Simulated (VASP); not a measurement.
Wanted: the native input for a VASP 6.6.1 run.

* Task: single point
* Functional: PBEsol
* Potentials or basis: VASP PAW PBE potentials, release 64 (Mg, Li_sv)
* Cutoff: 520 eV
* k mesh: 5 × 5 × 5
* Occupations: fermi-dirac, width 0.1 eV
* Spin: no spin polarisation
* Dipole correction: no
* Further INCAR settings: ALGO = Normal; EDIFF = 1e-06; NBANDS = 20

The structure of Li3Mg5 lies in POSCAR:

```
Li3Mg5
1.0
    0.0000000000      4.7435427137      3.6834121342
    4.7435427137      0.0000000000      3.6834121342
    4.7435427137      4.7435427137      0.0000000000
Mg Li
5 3
Direct
    0.0000000000      0.0000000000      0.0000000000
    0.0000000000      0.0000000000      0.5000000000
    0.0000000000      0.5000000000      0.5000000000
    0.5000000000      0.5000000000      0.0000000000
    0.5000000000      0.5000000000      0.5000000000
    0.0000000000      0.5000000000      0.0000000000
    0.5000000000      0.0000000000      0.0000000000
    0.5000000000      0.0000000000      0.5000000000
```

These files were run (other wordings do the same):

INCAR

```
SYSTEM = Li3Mg5
PREC     = Accurate       ! precision mode
ENCUT    = 520            ! plane-wave cutoff, eV
EDIFF    = 1E-6           ! SCF threshold, eV
ISMEAR   = -1             ! smearing method
SIGMA    = 0.1            ! smearing width, eV
LREAL    = .FALSE.        ! projectors in reciprocal space
LASPH    = .TRUE.         ! aspherical terms in the spheres
NELM     = 100            ! most SCF steps
ALGO     = Normal         ! electronic algorithm
ISIF     = 2              ! what is computed and relaxed
LWAVE    = .FALSE.        ! write WAVECAR
LCHARG   = .FALSE.        ! write CHGCAR
GGA      = PS             ! functional
NBANDS   = 20             ! bands
```

KPOINTS

```
Automatic mesh
0
G
  5 5 5
  0 0 0
```

Potentials or basis: VASP PAW PBE potentials, release 64 (Mg, Li_sv).

Command:

```console
$ cat potpaw_PBE.64/Mg/POTCAR potpaw_PBE.64/Li_sv/POTCAR > POTCAR
$ mpirun -np 1 vasp_std > vasp.out
```

It gave:

The band gap on the k mesh is zero (an odd number of electrons leaves a band half filled).

It took 30 s on 1 thread of Intel(R) Xeon(R) Platinum 8559C (Emerald Rapids), with other jobs on the host, peak memory 0.33 GiB.
